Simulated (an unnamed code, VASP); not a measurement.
# AlN: VASP beside the unnamed code, part 3 of 3

One calculation is typed for both programs; each brings its own data sets and cutoff. How far apart do they land? The cell is generated by rule, not measured, and may not be a known phase. The cell is taken from a series of runs on this material, whose earlier steps may have relaxed or scaled it; both programs get it as it stands.

VASP 6.6.1 and the unnamed code.

So far: Starting point; VASP: zone-centre phonons, LDA.

The structure was built from a prototype and need not be the compound's stable phase.

### 3. The unnamed code: zone-centre phonons, LDA

Level of this step: the unnamed code beside VASP: Kohn-Sham DFT, plane waves, LDA (unnamed code).

The unnamed code runs on its PAW soft_1 files.

The same cell, functional (in two slightly different forms) and mesh now go to the unnamed code, which takes its cutoff from its data sets.

The input, input.yaml:

```yaml
crystal:
  lattice:
    - [2.5684749261, -5.2236370045, 0.0]
    - [2.5684749261, 5.2236370045, 0.0]
    - [0.0, 0.0, 3.5132538904]
  atoms:
    - { symbol: Al, position: [0.25, 0.25, 0.0] }
    - { symbol: Al, position: [0.75, 0.75, 0.0] }
    - { symbol: Al, position: [0.5, 0.0, 0.0] }
    - { symbol: Al, position: [0.0, 0.5, 0.0] }
    - { symbol: "N", position: [0.8766704672, 0.1233295328, 0.8721519388] }
    - { symbol: "N", position: [0.3766704672, 0.6233295328, 0.1278480612] }
    - { symbol: "N", position: [0.1233295328, 0.8766704672, 0.1278480612] }
    - { symbol: "N", position: [0.6233295328, 0.3766704672, 0.8721519388] }
kpoints:
  mp_grid: { grid: [6, 6, 8] }
hamiltonian:
  xc: lda
  pseudopotentials: { kind: paw, paw: { folder: soft_1 }, xc_functional: pbe }
scf:
  occupations: { method: fixed }
output:
  eigenvalues: true
phonons:
  method: dfpt
  dielectric: true
  rigid_motions: translations
```

Launch:

```console
$ dft run input.yaml --threads 4 --pin off --max-ram 10240MiB --backend cpu --events-out ev --progress --plain --runs-dir out
```

Numbers of over 12 decimals in the logs are rounded to 6 here.

What it wrote:

```text
Engine: dft, aarch64-unknown-linux-gnu
Pseudopotentials: kind: paw
Pseudopotential: Al, paw, valence charge 3, recommended cutoff 420 eV (normal), soft_1/Al.paw
Pseudopotential: N, paw, valence charge 5, recommended cutoff 420 eV (normal), soft_1/N.paw
Functional definition: SPW92
  exchange = slater_x
  correlation = pw_c
Crystal: 8 atoms, lattice volume = 94.273 Å³
Basis set: ecut = 420 eV, 1859 PW (Γ), exchange–correlation on 80×80×48 points (8 copies of the dense FFT grid, shifted against one another)
Bands: 24, of which v1, the nominal top of the filled ones, is band 16 counted from 1 (15 counted from 0)
Symmetry: 8 space group operations
k-points: 148 of 288 (irreducible under 1 space group operation, time reversal used)
Non-local potential: Al, projectors of the file, l = 0: 2, l = 1: 2, l = 2: 1
Non-local potential: N, projectors of the file, l = 0: 2, l = 1: 2, l = 2: 1
PAW form: soft (Blöchl's): semilocal exchange-correlation on the pseudo side does not see the compensation charge
PAW frozen core: Al, regenerated for the run's functional, and the local potential with it (the file was generated under x = pbe(κ = 0.804, μ = 0.219515), c = pbe(β = 0.066725))
PAW frozen core: N, regenerated for the run's functional, and the local potential with it (the file was generated under x = pbe(κ = 0.804, μ = 0.219515), c = pbe(β = 0.066725))
PAW one-centre angular grid: Al, 110 points (default); XC on 64 Gauss nodes
PAW one-centre angular grid: N, 110 points (default); XC on 64 Gauss nodes
Initial density: superposition of atomic densities (chi_scale 0.1, normalization cell, long waves kept (reshape's long-wave potential 0.01 eV rms))
Initial wavefunctions: pseudopotential atomic-orbital guess
Functional: x = slater, c = lda
SCF iter   1: F=—  HF=-3561.458098 eV  |F-HF|=—  |Δ(HF+E_count)|=         —  Δρ=1.35e-1  dr2=2.37e1  ethr=3.10e-3  ⟨swp⟩=4.9  Hψ=14997  notcnv=0  defer=820
preconditioner: auto → Resta (q_TF=auto, 2.279 Å⁻¹)  ε∞=3.5  [insulator: Δε(μ)=3.861 eV  Ē_g=13.640 eV  n_scr=24 (ndim 8)  ℏωp=21.6 eV  f_vac=0.000  ε∞_Penn≈3.5]
SCF iter   2: F=—  HF=-3554.249680 eV  |F-HF|=—  |Δ(HF+E_count)|=    7.21e0  Δρ=4.82e-2  dr2=1.63e0  ethr=3.10e-3  ⟨swp⟩=3.2  Hψ=8691  notcnv=0  defer=840
SCF iter   3: F=—  HF=-3553.696707 eV  |F-HF|=—  |Δ(HF+E_count)|=   5.53e-1  Δρ=2.28e-2  dr2=4.66e-1  ethr=3.10e-3  ⟨swp⟩=2.4  Hψ=5042  notcnv=0  defer=880
SCF iter   4: F=—  HF=-3553.517589 eV  |F-HF|=—  |Δ(HF+E_count)|=   1.79e-1  Δρ=2.02e-3  dr2=2.53e-3  ethr=1.46e-3  ⟨swp⟩=3.0  Hψ=5592  notcnv=0  defer=884
SCF iter   5: F=—  HF=-3553.518043 eV  |F-HF|=—  |Δ(HF+E_count)|=   4.54e-4  Δρ=3.22e-4  dr2=8.81e-5  ethr=7.90e-6  ⟨swp⟩=2.9  Hψ=5808  notcnv=0  defer=888
SCF iter   6: F=—  HF=-3553.518061 eV  |F-HF|=—  |Δ(HF+E_count)|=   1.78e-5  Δρ=4.78e-5  dr2=1.83e-6  ethr=2.75e-7  ⟨swp⟩=2.2  Hψ=5428  notcnv=0  defer=857
SCF iter   7: F=—  HF=-3553.518061 eV  |F-HF|=—  |Δ(HF+E_count)|=   1.75e-7  Δρ=6.91e-6  dr2=6.71e-8  ethr=5.71e-9  ⟨swp⟩=2.1  Hψ=5019  notcnv=0  defer=591
SCF iter   8: F=—  HF=-3553.518061 eV  |F-HF|=—  |Δ(HF+E_count)|=   1.66e-8  Δρ=1.38e-6  dr2=1.42e-9  ethr=2.10e-10  ⟨swp⟩=2.1  Hψ=4722  notcnv=0  defer=591
SCF iter   9: F=-3553.518061 eV  HF=-3553.518061 eV  |F-HF|=4.55e-13  |Δ(HF+E_count)|=  1.27e-10  Δρ=2.09e-7  dr2=4.02e-11  ethr=1.00e-12  ⟨swp⟩=14.2  Hψ=26337  notcnv=0
SCF 1 converged in 9 iterations: F = -3553.518061 eV  dr2 = 4.02e-11
  greatest PAW one-centre occupation: 0.789 electrons in one spin orbital (limit 2), on the N atom at site 7 (counted from 0), in its partial waves of l = 0
NSCF: frozen V_eff on 2 k-points
DFPT response loops at Γ: preconditioner auto → Resta (q_TF=auto, 2.279 Å⁻¹)  ε∞=6.0 (no band partly filled); β = 1.00, the filter's whole step (`scf.mixing.beta` (0.50) is not read by the response loops at its default; to damp them type it under 1.00, their step now; it binds the ground state too); Broyden in place of MSR1
── the response to a field inside a basis, on 6×6×8 k-points: an SCF that follows is theirs, and a resumed run solves both again ──
Bands: 17, of which v1, the nominal top of the filled ones, is band 16 counted from 1 (15 counted from 0)
k-points: 48 of 288
Initial density: handed on by an earlier stage of this run
Initial wavefunctions: pseudopotential atomic-orbital guess (no wavefunctions were taken with the density)
Eigensolver: Dense (48 Hₖ)
SCF iter   1: F=—  HF=-3553.511609 eV  |F-HF|=—  |Δ(HF+E_count)|=         —  Δρ=1.80e-4  dr2=6.17e-6  ethr=1.00e-1
preconditioner: auto → Resta (q_TF=auto, 2.279 Å⁻¹)  ε∞=6.7  [insulator: Δε(μ)=1.901 eV  Ē_g=9.062 eV  n_scr=24 (ndim 8)  ℏωp=21.6 eV  f_vac=0.000  ε∞_Penn≈6.7]
SCF iter   2: F=—  HF=-3553.511608 eV  |F-HF|=—  |Δ(HF+E_count)|=   9.36e-7  Δρ=8.49e-5  dr2=1.40e-6  ethr=1.93e-8
SCF iter   3: F=—  HF=-3553.511608 eV  |F-HF|=—  |Δ(HF+E_count)|=   6.44e-8  Δρ=2.41e-5  dr2=1.14e-7  ethr=4.38e-9
SCF iter   4: F=-3553.511608 eV  HF=-3553.511608 eV  |F-HF|=8.46e-10  |Δ(HF+E_count)|=   1.21e-8  Δρ=1.82e-6  dr2=2.11e-9  ethr=3.56e-10
SCF 1 converged in 4 iterations: F = -3553.511608 eV  dr2 = 2.11e-9
DFPT response loops at Γ: preconditioner auto → Resta (q_TF=auto, 2.279 Å⁻¹)  ε∞=5.6 (no band partly filled); β = 1.00, the filter's whole step (`scf.mixing.beta` (0.50) is not read by the response loops at its default; to damp them type it under 1.00, their step now; it binds the ground state too); Broyden in place of MSR1
SCF converged after 9 iterations
Free energy (F): -3553.518061 eV
Harris-Foulkes:  -3553.518061 eV  (|F-HF|=4.55e-13)
Internal energy: -3553.518061 eV  (E = F + TS)
E sigma→0 (E₀):  -3553.518061 eV
Fermi energy:    6.130278 eV
--- Per-component energies (eV) ---
  E_band       = 11.142423
  E_kinetic    = 626.643192
  E_local      = -1056.369492  (includes V_loc(G=0)·N_el)
  E_nonlocal   = 185.715956
  E_hartree    = 390.932744
  E_xc         = -390.878722
  E_vxc        = -425.329562  (∫ρ·V_xc dr)
  E_paw        = -2257.650728  (= ΣΔE_a)
  E_vpaw       = -101.386479  (= ΣTr[D̂ρ^β])
  E_aug_tail   = 0.003421  (compensation charges beyond the density's cutoff)
  E_ewald      = -1052.457475
  E_core_change = 0.543042  (= ΣΔE_core)
  E_smearing   = -0.000000  (= −TS)
  E_closure    = -0.000000  (closes the sum)
  Σ components = -3553.518061   (vs F -3553.518061, Δ=0.00e0)
--- Band table (eV; the first three rows and the last of 148) ---
  k-point 0: bands = [... 12 lower, 5.0925, 5.3709, 5.5583, 6.0515, 7.7738, 11.0698, 11.4125, 11.6865, ... 4 higher]
  k-point 1: bands = [... 12 lower, 5.0390, 5.2360, 5.2842, 5.9778, 8.3473, 10.6552, 11.0210, 11.3687, ... 4 higher]
  k-point 2: bands = [... 12 lower, 4.6805, 4.8403, 5.0535, 5.8476, 9.4168, 9.7156, 10.8529, 11.2169, ... 4 higher]
  k-point 147: bands = [... 12 lower, 4.1140, 5.1071, 5.3605, 5.6698, 10.1934, 10.4323, 11.6503, 11.6799, ... 4 higher]
--- Phonons (Γ-DFPT): 9 representative perturbations + reference, on 148 of 288 k-points (Σ response iterations 27) ---
  k mesh reduced under 1 symmetry operation, with k and −k counted as one. Each operation leaves every solved perturbation unchanged. A smaller set is not considered because the run solves the response to a homogeneous field
  ASR residual: 5.440e-5 → 0.000e0 eV/Å²; symmetrization residual: 1.997e-6 eV/Å²
  ASR residual per site (eV/Å²): 4.81e-5 4.81e-5 3.32e-5 3.32e-5 5.44e-5 5.44e-5 5.44e-5 5.44e-5
  Γ frequencies (cm⁻¹): 0.00 0.00 0.00 115.50 121.34 192.47 209.82 263.80 328.58 382.97 415.76 420.63 435.49 500.37 592.89 607.94 679.41 689.99 717.49 719.95 750.98 809.68 825.06 846.56
  ε∞ (high-frequency dielectric tensor):
        5.220806     0.000000    -0.000000
        0.000000     5.414336    -0.000000
       -0.000000    -0.000000     4.563047
  ε⁰ (static dielectric tensor: ions relaxed, cell fixed):
       10.288456    -0.000000    -0.000000
       -0.000000    10.431929     0.000000
       -0.000000     0.000000     8.013968
  ε⁰ − ε∞ (ionic part):
        5.067650    -0.000000    -0.000000
       -0.000000     5.017592     0.000000
       -0.000000     0.000000     3.450921
  softest optical mode at Γ: 115.50 cm⁻¹; the repairs (sum rule, projections) moved no ω² at Γ by more than (1.46 cm⁻¹)²
  Born effective charges Z* (e; rows j = field, columns β = displacement):
    site 0:
         3.10335    0.00000    0.00000
        -0.00000    3.23116   -0.00000
        -0.00000   -0.00000    1.65521
    site 1:
         3.10335    0.00000    0.00000
        -0.00000    3.23116   -0.00000
        -0.00000   -0.00000    1.65521
    site 2:
         3.08576    0.00000   -0.35344
        -0.00000    3.21186   -0.00000
        -0.69207   -0.00000    1.69389
    site 3:
         3.08576    0.00000    0.35344
        -0.00000    3.21186   -0.00000
         0.69207   -0.00000    1.69389
    site 4:
        -3.09456   -0.00000    0.00000
         0.00000   -3.22151    0.00801
         0.00000    0.03596   -1.67455
    site 5:
[...]
site 6:
[...]
site 7:
[...]
Z* charge neutrality: 1.668e-3 e pre-enforcement
  solved inside a basis spanned on kpoints, on 6×6×8 k-points, its susceptibility summed on 8×8×12: ε∞ is read to err by 1.9e-2, Z* by 1.7e-2 e (field_mesh: kpoints solves on kpoints); Z* is corrected for what the basis lacks
  optical modes at Γ without the LO–TO term, one row a degenerate level:
      ω (cm⁻¹)  modes    IR ((D/Å)²/amu)
[...]
optical modes at Γ + LO–TO along q̂ = [1.0000, 0.0000, 0.0000]:
      ω (cm⁻¹)  modes    IR ((D/Å)²/amu)
[...]
optical modes at Γ + LO–TO along q̂ = [0.0000, 1.0000, 0.0000]:
      ω (cm⁻¹)  modes    IR ((D/Å)²/amu)
[...]
optical modes at Γ + LO–TO along q̂ = [0.0000, 0.0000, 1.0000]:
      ω (cm⁻¹)  modes    IR ((D/Å)²/amu)
[...]
679.41      1            86.6565
        689.99      1            95.4183
        717.49      1            17.1657
        719.95      1             0.0000
        751.00      1             0.0118
        809.68      1             0.0000
        825.06      1             0.0000
        846.56      1             0.0000
```

Elapsed: 2.1 min, on 4 threads of Arm Neoverse V1, shared host; peak memory 1.6 GiB.

### 4. Differences

Known differences besides the PAW data sets themselves: the two LDA forms differ slightly; fixed occupations in the unnamed code, narrow Gaussian smearing in VASP; VASP's response is taken on the typed mesh, the unnamed code refines its own for the field response alone; the cutoff is 420 eV in the unnamed code and 600 eV in VASP; the unnamed code makes its cores anew for this functional, VASP keeps those of its LDA data sets. Total energies have different zeros and are not compared.

Both answers:

| quantity | unnamed code | VASP | difference |
| --- | --- | --- | --- |
| ε∞ xx | 5.22 | 5.22 | -0.04 % |
| ε∞ yy | 5.41 | 5.42 | -0.05 % |
| ε∞ zz | 4.56 | 4.56 | +0.01 % |
| Born charge of Al1 (mean of the diagonal) (e) | 2.66 | 2.65 | +0.02 |
| Born charge of N5 (mean of the diagonal) (e) | -2.66 | -2.65 | -0.02 |
| mode 4 (cm⁻¹) | 115.5 | 112.0 | +3.16 % |
| mode 5 (cm⁻¹) | 121.3 | 119.3 | +1.73 % |
| mode 6 (cm⁻¹) | 192.5 | 190.9 | +0.82 % |
| mode 7 (cm⁻¹) | 209.8 | 208.4 | +0.69 % |
| mode 8 (cm⁻¹) | 263.8 | 262.8 | +0.37 % |
| mode 9 (cm⁻¹) | 328.6 | 328.9 | -0.09 % |
| mode 10 (cm⁻¹) | 383.0 | 388.5 | -1.41 % |
| mode 11 (cm⁻¹) | 415.8 | 414.9 | +0.20 % |
| mode 12 (cm⁻¹) | 420.6 | 423.7 | -0.71 % |
| mode 13 (cm⁻¹) | 435.5 | 437.8 | -0.53 % |
| mode 14 (cm⁻¹) | 500.4 | 510.7 | -2.02 % |
| mode 15 (cm⁻¹) | 592.9 | 593.7 | -0.13 % |
| mode 16 (cm⁻¹) | 607.9 | 609.5 | -0.26 % |
| mode 17 (cm⁻¹) | 679.4 | 687.0 | -1.10 % |
| mode 18 (cm⁻¹) | 690.0 | 698.9 | -1.28 % |
| mode 19 (cm⁻¹) | 717.5 | 720.3 | -0.39 % |
| mode 20 (cm⁻¹) | 720.0 | 729.6 | -1.32 % |
| mode 21 (cm⁻¹) | 751.0 | 760.0 | -1.19 % |
| mode 22 (cm⁻¹) | 809.7 | 816.1 | -0.79 % |
| mode 23 (cm⁻¹) | 825.1 | 832.0 | -0.84 % |
| mode 24 (cm⁻¹) | 846.6 | 851.8 | -0.61 % |

### 5. What came out

```yaml
difference_in_mode_4_zone_centre_phonons_lda: 3.2 %
```

The difference in mode 4 is 3.2 % (zone-centre phonons, LDA), beyond the 3 % picked in this series as the mark of a large difference. How closely two codes agree says nothing of how well the functional describes the real material.

[Lines on the potential files, build, host, timing and source positions are cut from VASP's logs without a mark.]

[Logs are printed without paths, hosts, clocks, repeated set-up lines and the standing remarks that a program may print on its own settings, such as how far it seeks lower states.]

[Hosts, paths, dates, database ids (printed as entryN), source tags and the programs' standing remarks are cut or masked in the printed files.]
